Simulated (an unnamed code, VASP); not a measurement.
Sc2NF2: VASP beside the unnamed code

The input INCAR:

```
SYSTEM = Sc2NF2
PREC     = Accurate       ! precision mode
ENCUT    = 520            ! plane-wave cutoff, eV
EDIFF    = 1E-7           ! SCF threshold, eV
ISMEAR   = 0              ! smearing method
SIGMA    = 0.1            ! smearing width, eV
LREAL    = .FALSE.        ! projectors in reciprocal space
LASPH    = .TRUE.         ! aspherical terms in the spheres
NELM     = 60             ! most SCF steps
ALGO     = Fast           ! electronic algorithm
ISIF     = 2              ! what is computed and relaxed
LWAVE    = .FALSE.        ! write WAVECAR
LCHARG   = .TRUE.         ! write CHGCAR
LDIPOL   = .TRUE.       
IDIPOL   = 3            
DIPOL    = 0.5 0.5 0.500
GGA      = PE             ! functional
IVDW     = 12             ! dispersion correction
LELF     = .TRUE.         ! ELF
LVHAR    = .TRUE.       
LVACPOTAV= .TRUE.       
NBANDS   = 28             ! bands
```

File KPOINTS:

```
regular mesh
0
G
  6 6 1
  0 0 0
```

Contents of POSCAR:

```
Sc2NF2
1.0
    3.1808000000      0.0000000000      0.0000000000
   -1.5904000000      2.7546536044      0.0000000000
    0.0000000000      0.0000000000     34.0000000000
Sc N F
2 1 2
Direct
    0.3333333333      0.6666666667      0.5377239998
    0.6666666667      0.3333333333      0.4622760002
    0.0000000000      0.0000000000      0.5000000000
    0.6666666667      0.3333333333      0.5696931105
    0.3333333333      0.6666666667      0.4303068895
```

Input for the unnamed code:

```yaml
crystal:
  lattice:
    - [3.1808, 0.0, 0.0]
    - [-1.5904, 2.7546536044, 0.0]
    - [0.0, 0.0, 34.0]
  atoms:
    - { symbol: Sc, position: [0.3333333333, 0.6666666667, 0.5377239998] }
    - { symbol: Sc, position: [0.6666666667, 0.3333333333, 0.4622760002] }
    - { symbol: "N", position: [0.0, 0.0, 0.5] }
    - { symbol: F, position: [0.6666666667, 0.3333333333, 0.5696931105] }
    - { symbol: F, position: [0.3333333333, 0.6666666667, 0.4303068895] }
  periodic: [true, true, false]
basis:
  ecutwfc: 420
kpoints:
  mp_grid: { grid: [6, 6, 1] }
hamiltonian:
  xc: pbe
  dispersion: d3bj
scf:
  occupations: { method: gaussian, width: 0.1 }
output:
  forces: true
  stress: true
  eigenvalues: true
```

The cell was built by a generator and needn't be a form met in nature.

Alike in both runs: task single point; functional PBE; dispersion D3(BJ); k mesh 6 × 6 × 1; occupations gaussian, width 0.1 eV; no spin polarisation.

|  | VASP | unnamed code |
| --- | --- | --- |
| version | VASP 6.6.1 | unnamed code |
| potentials or method | VASP PAW PBE potentials, release 64 (Sc_sv, N, F) | scalar-relativistic, plane waves, PAW |
| plane-wave cutoff (eV) | 520 | 420 |
| valence electrons in the cell | 41 | 41 |

|  | VASP | unnamed code | unnamed code less VASP |
| --- | --- | --- | --- |
| gap on the k mesh at the Fermi level (eV) | none | none | - |
| rms of the force components (eV/Å) | 0.868 | 0.860 | -0.0083 |
| work function, face that differs most (eV) | 2.78 | 2.74 | -0.040 |

Atom by atom the forces differ by 0.023 eV/Å (rms over components). A gap of «none» marks a metal or a gap that the smearing closes.

Caveats: the k mesh is coarse (spacing up to 0.38 Å⁻¹), so the values aren't converged; an odd number of electrons without spin polarisation forces a metal; a magnetic or distorted state may lie lower.
